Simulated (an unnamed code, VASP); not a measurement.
BaP in VASP and in the unnamed code

Contents of INCAR:

```
SYSTEM = BaP
PREC = Accurate ; ENCUT = 520
EDIFF = 1E-6 ; ISMEAR = 1
SIGMA = 0.15 ; LREAL = .False.
LASPH = .True. ; NELM = 80
ALGO = Normal ; ISIF = 2
LWAVE = .False. ; LCHARG = .False.
GGA = PE ; NBANDS = 23
```

Contents of KPOINTS:

```
regular mesh
0
Gamma
  5 5 3
  0 0 0
```

Contents of POSCAR:

```
BaP
1.0
    4.1886420000      0.0000000000      0.0000000000
   -2.0943210000      3.6274720000      0.0000000000
    0.0000000000      0.0000000000      6.8020140000
Ba P
2 2
Direct
    0.3333300000      0.6666700000      0.0000000000
    0.6666600000      0.3333300000      0.5000000000
    0.3333300000      0.6666700000      0.3775000000
    0.6666600000      0.3333300000      0.8775000000
```

Input for the unnamed code:

```yaml
crystal:
  lattice:
    - [4.188642, 0.0, 0.0]
    - [-2.094321, 3.627472, 0.0]
    - [0.0, 0.0, 6.802014]
  atoms:
    - { symbol: Ba, position: [0.33333, 0.66667, 0.0] }
    - { symbol: Ba, position: [0.66666, 0.33333, 0.5] }
    - { symbol: P, position: [0.33333, 0.66667, 0.3775] }
    - { symbol: P, position: [0.66666, 0.33333, 0.8775] }
  symmetry: { tolerance: 0.0003 }
kpoints:
  mp_grid: { grid: [5, 5, 3], shift: [0, 0, 0] }
magnetization:
  spin_polarized: false
scf:
  occupations: { method: cold, width: 0.15 }
  mixing: { algorithm: msr1, beta: 0.1 }
hamiltonian:
  pseudopotentials: { kind: paw }
  xc: pbe
basis:
  ecutwfc: 420
output:
  forces: true
  stress: true
  eigenvalues: true
  write_density: true
  write_potential: true
  elf: true
  volumetric_format: npy
```

The cell was built by a generator and needn't be a form met in nature.

Alike in both runs: task single point; functional PBE; k mesh 5 × 5 × 3; no spin polarisation.

|  | VASP | unnamed code |
| --- | --- | --- |
| version | VASP 6.6.1 | unnamed code |
| potentials or method | VASP PAW PBE potentials, release 64 (Ba_sv, P) | PAW plane waves |
| plane-wave cutoff (eV) | 520 | 420 |
| occupations | methfessel-paxton of order 1, width 0.15 eV | cold, width 0.15 eV |
| valence electrons in the cell | 30 | 30 |

```csv
,VASP,unnamed code,unnamed code less VASP
gap on the k mesh at the Fermi level (eV),none,none,-
rms of the force components (eV/Å),0.061,0.068,+0.0077
```

Atom by atom the forces differ by 0.008 eV/Å (rms over components). A gap of «none» marks a metal or a gap that the smearing closes. The unnamed code warned: «structure_snapped_to_symmetry».

 The runs have no spin-orbit coupling, so splittings on Ba are missing.
